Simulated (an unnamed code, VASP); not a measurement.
## Cross-check of Zn (Zn strained to the junction's net) between VASP and the unnamed code

Wanted: the spread between two codes on one cell, functional and k mesh. The structure shown is the end of the unnamed-code relaxation below.

Main program and level: unnamed code; plane waves, with VASP 6.6.1 beside it; PBE.

## (1) Set-up

The structure is hexagonal, space group P6_3/mmc (No. 194). The conventional cell has a = 2.701 Å, b = 2.701 Å, c = 4.929 Å, α = 90.00°, β = 90.00°, γ = 120.00°. Nearest to Zn lie 12 Zn at 2.70 to 2.92 Å.

## (2) the unnamed code: relaxation, PBE

The unnamed code runs on its default PAW (the set named soft_2) files.

This run makes the geometry at which the two programs are then compared.

Input file input.yaml:

```yaml
crystal:
  lattice:
    - [2.701, 0.0, 0.0]
    - [-1.3505, 2.3391346156, 0.0]
    - [0.0, 0.0, 4.8965921053]
  atoms:
    - { symbol: Zn, position: [0.0, 0.0, 0.0] }
    - { symbol: Zn, position: [0.3333333333, 0.6666666667, 0.5] }
kpoints:
  mp_grid: { grid: [18, 18, 6] }
scf:
  occupations: { method: fermi_dirac, width: 0.1 }
  max_iter: 150
hamiltonian:
  xc: pbe
relax:
  f_tol: 0.01
  max_steps: 40
  cell: { fix: [a, b, angles] }
```

Command:

```console
$ dft run input.yaml --threads 4 --pin off --max-ram 10240MiB --backend cpu --events-out ev --progress --plain --runs-dir out
```

Numbers of over 12 decimals in the logs are rounded to 6 here.

Output:

```text
Engine: dft, aarch64-unknown-linux-gnu
Pseudopotentials: kind: paw
Pseudopotential: Zn, paw, valence charge 12, recommended cutoff 420 eV (normal), Zn.paw
Functional definition: PBE
  parameter kappa = 0.804
  parameter beta = 0.066725
  exchange = pbe_x(kappa = kappa, mu = beta*pi^2/3)
  correlation = pbe_c(beta = beta)
Crystal: 2 atoms, lattice volume = 30.937 Å³
Basis set: ecut = 420 eV, 635 PW (Γ), exchange–correlation on 40×40×72 points (8 copies of the dense FFT grid, shifted against one another)
Bands: 16, of which v1, the nominal top of the filled ones, is band 12 counted from 1 (11 counted from 0)
Symmetry: 24 space group operations
Space group: P63/mmc (ITA 194), of the structure as read, at distance tolerance 3.1e-5 Å
k-points: 148 of 1944
Non-local potential: Zn, projectors of the file, l = 0: 2, l = 1: 2, l = 2: 3, l = 3: 1
PAW form: soft (Blöchl's): semilocal exchange-correlation on the pseudo side does not see the compensation charge
PAW one-centre angular grid: Zn, 590 points (default); XC on 64 Gauss nodes
Initial density: superposition of atomic densities (neutral atoms: chi_scale 0, normalization atom), corrected by the library's trained network
Initial wavefunctions: pseudopotential atomic-orbital guess
Functional: x = pbe(κ = 0.804, μ = 0.219515), c = pbe(β = 0.066725)
SCF iter   1: F=—  HF=-6638.050566 eV  |F-HF|=—  |Δ(HF+E_count)|=         —  Δρ=1.33e-3  dr2=3.07e-4  ethr=1.77e-3  ⟨swp⟩=5.0  Hψ=11653  notcnv=0
preconditioner: auto → none  [metal: Δε(μ)=0.010 eV  Ē_g=12.932 eV  σ=0.100 eV  W_gap=0.03  n_scr=4 (ndim 8)  ℏωp=32.7 eV  f_vac=0.000  D(μ)=0.59/eV (n_scr^D=2)  sad-step TF]
SCF iter   2: F=—  HF=-6638.050558 eV  |F-HF|=—  |Δ(HF+E_count)|=   7.88e-6  Δρ=8.64e-4  dr2=1.17e-4  ethr=1.28e-6  ⟨swp⟩=2.1  Hψ=5367  notcnv=0
SCF iter   3: F=—  HF=-6638.050529 eV  |F-HF|=—  |Δ(HF+E_count)|=   2.90e-5  Δρ=3.66e-4  dr2=1.92e-5  ethr=4.88e-7  ⟨swp⟩=2.0  Hψ=3909  notcnv=0
SCF iter   4: F=—  HF=-6638.050557 eV  |F-HF|=—  |Δ(HF+E_count)|=   2.82e-5  Δρ=1.17e-4  dr2=2.38e-6  ethr=8.01e-8  ⟨swp⟩=2.0  Hψ=4145  notcnv=0
iter 5 did not close the SCF: its close was put off for the readings that it lacked (scf_convergence_deferred on its scf_iter line)
SCF iter   5: F=-6638.050557 eV  HF=-6638.050557 eV  |F-HF|=2.47e-8  |Δ(HF+E_count)|=   2.59e-7  Δρ=1.48e-5  dr2=4.30e-8  ethr=9.93e-9  ⟨swp⟩=2.0  Hψ=3961  notcnv=0
SCF iter   6: F=-6638.050557 eV  HF=-6638.050557 eV  |F-HF|=3.06e-9  |Δ(HF+E_count)|=   1.23e-8  Δρ=4.31e-6  dr2=2.90e-9  ethr=1.79e-10  ⟨swp⟩=2.8  Hψ=9774  notcnv=0
SCF 1 converged in 6 iterations: F = -6638.050557 eV  dr2 = 2.90e-9
  greatest PAW one-centre occupation: 0.981 electrons in one spin orbital (limit 2), on the Zn atom at site 1 (counted from 0), in its partial waves of l = 2
relax step   1: F+E_penalty+E_count = -6638.05055714 eV  Δ(F+E_penalty+E_count) = +0.000e0 eV  max|allowed force component| = 6.476e-17 eV/Å  Δτ_max = 0.0000 Å  P = -1.740 GPa  Ω = 30.937 Å³  fix = [a, b, alpha, beta, gamma]  reactions: a -2.733, b -2.733 GPa  (6 SCF iters, dr2 threshold 1.00e-7 eV, accepted)
[...]
relax step   2: F+E_penalty+E_count = -6638.05058927 eV  Δ(F+E_penalty+E_count) = -3.213e-5 eV  max|allowed force component| = 7.401e-17 eV/Å  Δτ_max = 0.0000 Å  P = -1.829 GPa  Ω = 30.988 Å³  energy of the carried Pulay correction = -3.752e-5 eV  fix = [a, b, alpha, beta, gamma]  reactions: a -2.836, b -2.836 GPa  (4 SCF iters, dr2 threshold 1.52e-7 eV, accepted)
[...]
relax step   3: F+E_penalty+E_count = -6638.05055830 eV  Δ(F+E_penalty+E_count) = +3.097e-5 eV  max|allowed force component| = 9.252e-17 eV/Å  Δτ_max = 0.0000 Å  P = -2.089 GPa  Ω = 31.142 Å³  energy of the carried Pulay correction = -1.489e-4 eV  fix = [a, b, alpha, beta, gamma]  reactions: a -3.123, b -3.123 GPa  (4 SCF iters, dr2 threshold 8.51e-8 eV, accepted)
[...]
relax step   4: F+E_penalty+E_count = -6638.05070105 eV  Δ(F+E_penalty+E_count) = -1.428e-4 eV  max|allowed force component| = 3.701e-17 eV/Å  Δτ_max = 0.0000 Å  P = -2.089 GPa  Ω = 31.142 Å³  fix = [a, b, alpha, beta, gamma]  reactions: a -3.124, b -3.124 GPa  stress off target by 2.06e-2 GPa on what of the cell is left free  SCF on the basis re-selected at this cell (its energy is not comparable with the rows above)  (5 SCF iters)
basis re-selected at this cell: Δ(F+E_penalty+E_count) = -1.428e-4 eV, ΔP = -0.000 GPa vs the last step (what re-selecting the basis moved, of the pressure what is left beyond the Pulay correction that the steps carried, after the strain that the cell walked since its last selection, with what the two solves' SCF thresholds leave and, on support functions, any second-order correction that the steps lacked; it is no m [...]
SCF converged after 5 iterations
Free energy (F): -6638.050701 eV
Harris-Foulkes:  -6638.050701 eV  (|F-HF|=3.64e-12)
Internal energy: -6638.032262 eV  (E = F + TS)
E sigma→0 (E₀):  -6638.041482 eV
Entropy (-TS):   -0.018439 eV (-9.219 meV/atom)
Fermi energy:    10.744860 eV
--- Per-component energies (eV) ---
  E_band       = 90.750773
  E_kinetic    = 261.421927
  E_local      = -3101.223762  (includes V_loc(G=0)·N_el)
  E_nonlocal   = 1221.486439
  E_hartree    = 1299.036156
  E_xc         = -275.019208
  E_vxc        = -104.685763  (∫ρ·V_xc dr)
  E_paw        = -3650.071479  (= ΣΔE_a)
  E_vpaw       = -784.319712  (= ΣTr[D̂ρ^β])
  E_aug_tail   = -0.000712  (compensation charges beyond the density's cutoff)
  E_ewald      = -2393.661622
  E_smearing   = -0.018439  (= −TS)
  E_closure    = 0.000000  (closes the sum)
  Σ components = -6638.050701   (vs F -6638.050701, Δ=0.00e0)
--- Forces (eV/Å), atoms counted from 1 ---
  atom   1  Zn    -0.00000000     0.00000000     0.00000000
  atom   2  Zn    -0.00000000    -0.00000000     0.00000000
  max |Σ_I F_I| component: 7.40e-17 eV/Å
--- Stress (GPa, compression-positive) ---
       -3.123807       0.000000       0.000000
       -0.000000      -3.123807       0.000000
        0.000000       0.000000      -0.020636
  P = ⅓ Tr σ = -2.0894 GPa (-20.894 kbar)
--- Relaxed structure (3 steps of the walk, 3 accepted, 1 SCFs on fresh bases) ---
  F+E_penalty+E_count = -6638.05070105 eV   max|allowed force component| = 3.701e-17 eV/Å   (the final SCF, on the basis selected at the relaxed cell)
  cell:  # Å, volume = 31.1424 Å³
    - [2.701000, 0, 0.0]
    - [-1.350500, 2.339135, 0.0]
    - [0.0, 0.0, 4.929151]
  atoms:
    - { symbol: Zn, position: [9.251858539620032e-18, -5.0885221963063393e-17, 0.0] }
    - { symbol: Zn, position: [0.333333, 0.666667, 0.500000] }
```

Elapsed: 3.2 s, on 4 threads of Arm Neoverse V2, shared host; peak memory 0.36 GiB.

## (3) VASP: single point, PBE

The same cell, functional, mesh and smearing now go to VASP, with its own data sets.

Lines of VASP's logs that name or quote its potential files are left out.

Input file INCAR:

```
SYSTEM = Zn
PREC = Accurate
ENCUT = 500
EDIFF = 1E-06
NELM = 120
ISMEAR = -1
SIGMA = 0.1
LREAL = .FALSE.
ALGO = Normal
GGA = PE
NBANDS = 18
LORBIT = 11
LWAVE = .FALSE.
LCHARG = .FALSE.
ISIF = 2
LASPH = .TRUE.
GGA_COMPAT = .FALSE.
```

Input file POSCAR:

```
Zn
1.0
    2.7010000000      0.0000000000      0.0000000000
   -1.3505000000      2.3391346156      0.0000000000
    0.0000000000      0.0000000000      4.9291510171
Zn
2
Direct
    0.0000000000      0.0000000000      0.0000000000
    0.3333333333      0.6666666667      0.5000000000
```

Input file KPOINTS:

```
Automatic mesh
0
Gamma
18 18 6
0 0 0
```

The projector-augmented-wave data sets are Zn (PBE family, release 64).

Command:

```console
$ mpirun -np 1 vasp_std
```

Output:

```text
[banner, memory and clock lines left out]
running    1 mpi-ranks, on    1 nodes
 distrk:  each k-point on    1 cores,    1 groups
 distr:  one band on    1 cores,    1 groups

 POSCAR found type information on POSCAR Zn
 POSCAR found :  1 types and       2 ions
 LDA part: xc-table for (Slater+PW92), standard interpolation
 POSCAR, INCAR and KPOINTS ok, starting setup
 FFT: planning ... GRIDC
 FFT: planning ... GRID_SOFT
 FFT: planning ... GRID
 WAVECAR not read
 entering main loop
       N       E                     dE             d eps       ncg     rms          rms(c)
DAV:   1     0.106214994381E+03    0.10621E+03   -0.12406E+04  5464   0.207E+03
DAV:   2     0.175678434828E+01   -0.10446E+03   -0.10166E+03  5342   0.292E+02
DAV:   3    -0.237922062886E+01   -0.41360E+01   -0.41207E+01  5980   0.666E+01
DAV:   4    -0.240233121028E+01   -0.23111E-01   -0.23104E-01  5840   0.510E+00
DAV:   5    -0.240236362523E+01   -0.32415E-04   -0.32414E-04  5764   0.170E-01    0.375E+00
DAV:   6    -0.221906329447E+01    0.18330E+00   -0.80774E-01  5726   0.188E+01    0.288E+00
DAV:   7    -0.221122078920E+01    0.78425E-02   -0.26215E-02  6672   0.276E+00    0.149E+00
DAV:   8    -0.220726381909E+01    0.39570E-02   -0.18050E-03  6950   0.637E-01    0.463E-02
DAV:   9    -0.220727608834E+01   -0.12269E-04   -0.21269E-04  7168   0.190E-01    0.352E-02
DAV:  10    -0.220727990987E+01   -0.38215E-05   -0.19930E-05  5516   0.513E-02    0.295E-03
DAV:  11    -0.220727973039E+01    0.17949E-06   -0.10067E-07  3004   0.494E-03
   1 F= -.22072797E+01 E0= -.21980488E+01  d E =-.184619E-01
```

Parts of OUTCAR (step 3):

```text
ion  position               nearest neighbor table
   1  0.000  0.000  0.000-   2 2.92   2 2.92   2 2.92   2 2.92   2 2.92   2 2.92
   2  0.333  0.667  0.500-   1 2.92   1 2.92   1 2.92   1 2.92   1 2.92   1 2.92

  LATTYP: Found a hexagonal cell.
 ALAT       =     2.7010000000
 C/A-ratio  =     1.8249355857

 Subroutine GETGRP returns: Found 24 space group operations
 (whereof 12 operations were pure point group operations)

The static configuration has the point symmetry D_3h.
 The point group associated with its full space group is D_6h.

 Found    148 irreducible k-points:

   k-points           NKPTS =    148   k-points in BZ     NKDIM =    148   number of bands    NBANDS=     18

   dimension x,y,z NGX =    20 NGY =   20 NGZ =   36
   dimension x,y,z NGXF=    40 NGYF=   40 NGZF=   72

   ENCUT  =  500.0 eV  36.75 Ry    6.06 a.u.   4.92  4.92  8.99*2*pi/ulx,y,z

   NELECT =      24.0000    total number of electrons

 k-points in reciprocal lattice and weights: Automatic mesh
   0.00000000  0.00000000  0.00000000       0.001
   0.05555556  0.00000000  0.00000000       0.003
   0.11111111  0.00000000  0.00000000       0.003
   0.16666667  0.00000000  0.00000000       0.003
   0.22222222  0.00000000  0.00000000       0.003
   0.27777778  0.00000000  0.00000000       0.003
   0.33333333  0.00000000  0.00000000       0.003
   0.38888889  0.00000000  0.00000000       0.003
   0.44444444  0.00000000  0.00000000       0.003
[...]
0.33333333  0.27777778  0.50000000       0.006
   0.33333333  0.33333333  0.50000000       0.001

 average (electrostatic) potential at core
       1 -37.0221       2 -37.0221

 E-fermi :   2.9940

 k-point     1 :       0.0000    0.0000    0.0000
  band No.  band energies     occupation
    ...
      9      -4.3282      2.00000
     10      -4.1122      2.00000
     11      -4.1122      2.00000
     12      -0.4916      2.00000
     13       0.0854      2.00000
     14      16.9223      0.00000
     15      19.7183      0.00000
     16      19.7183      0.00000
     17      20.3992      0.00000
     18      21.4046      0.00000

 k-point     2 :       0.0556    0.0000    0.0000
  band No.  band energies     occupation
    ...
      9      -4.3365      2.00000
     10      -4.1592      2.00000
     11      -4.1109      2.00000
     12      -0.3527      2.00000
     13       0.1339      2.00000
     14      17.0145      0.00000
     15      18.0833      0.00000
     16      18.8675      0.00000
     17      20.0855      0.00000
     18      20.9643      0.00000

 k-point     3 :       0.1111    0.0000    0.0000
  band No.  band energies     occupation
    ...
      9      -4.3592      2.00000
     10      -4.2662      2.00000
     11      -4.1079      2.00000
     12       0.0412      2.00000
     13       0.2858      2.00000
     14      15.5381      0.00000
     15      17.2735      0.00000
     16      17.5957      0.00000
     17      19.4488      0.00000
     18      20.4579      0.00000

  Total       -0.5369766     -0.5369766      0.0288022      0.0000000     -0.0000000      0.0000000
  in kB      -27.6257452    -27.6257452      1.4817831      0.0000000     -0.0000000      0.0000000
  external PRESSURE =     -17.9232357 kB  Pullay stress =       0.0000000 kB

  energy-cutoff  :      500.00
  volume of cell :       31.14
      direct lattice vectors                 reciprocal lattice vectors
     2.701000000  0.000000000  0.000000000     0.370233247  0.213754265  0.000000000
    -1.350500000  2.339134616  0.000000000     0.000000000  0.427508530  0.000000000
     0.000000000  0.000000000  4.929151017     0.000000000  0.000000000  0.202874693

 POSITION                                       TOTAL-FORCE (eV/Angst)
 -----------------------------------------------------------------------------------
      0.00000      0.00000      0.00000        -0.000000      0.000000      0.000000
     -0.00000      1.55942      2.46458         0.000000     -0.000000      0.000000
 -----------------------------------------------------------------------------------
    total drift:                                0.000001     -0.000001     -0.000000

  FREE ENERGIE OF THE ION-ELECTRON SYSTEM (eV)
  ---------------------------------------------------
  free  energy   TOTEN  =        -2.2072797304 eV

  energy  without entropy=       -2.1888178333  energy(sigma->0) =       -2.19804878

 total charge
# of ion       s       p       d       tot
------------------------------------------
    1        0.591   0.424   9.721  10.737
    2        0.591   0.424   9.721  10.737
--------------------------------------------------
tot          1.182   0.848  19.443  21.473

[... 3 further parts left out ...]
```

The run ends at a pressure of -1.79 GPa.

## (4) Side by side

Known differences besides the potentials themselves: the cutoff is 420 eV in the unnamed code and 500 eV in VASP; the unnamed code's pressure holds a Pulay correction, VASP's none. Total energies have different zeros and are not compared.

The two programs side by side:

```csv
quantity,unnamed code,VASP,difference
pressure (GPa),-2.09,-1.79,-0.30
```

## (5) What came out

| Quantity | Value |
| --- | --- |
| difference in pressure (single point, PBE) | -0.30 GPa |

**Reading.** The difference in pressure is -0.30 GPa (single point, PBE), within the 1 GPa picked in this series as the mark of a large difference. How closely two codes agree says nothing of how well the functional describes the real material.

[Lines on the potential files, build, host, timing and source positions are cut from VASP's logs without a mark.]

[Logs are printed without paths, hosts, clocks, repeated set-up lines and the standing remarks that a program may print on its own settings, such as how far it seeks lower states.]

[Hosts, paths, dates, database ids (printed as entryN), source tags and the programs' standing remarks are cut or masked in the printed files.]

[VASP runs that did not converge can be left out without a line of their own.]
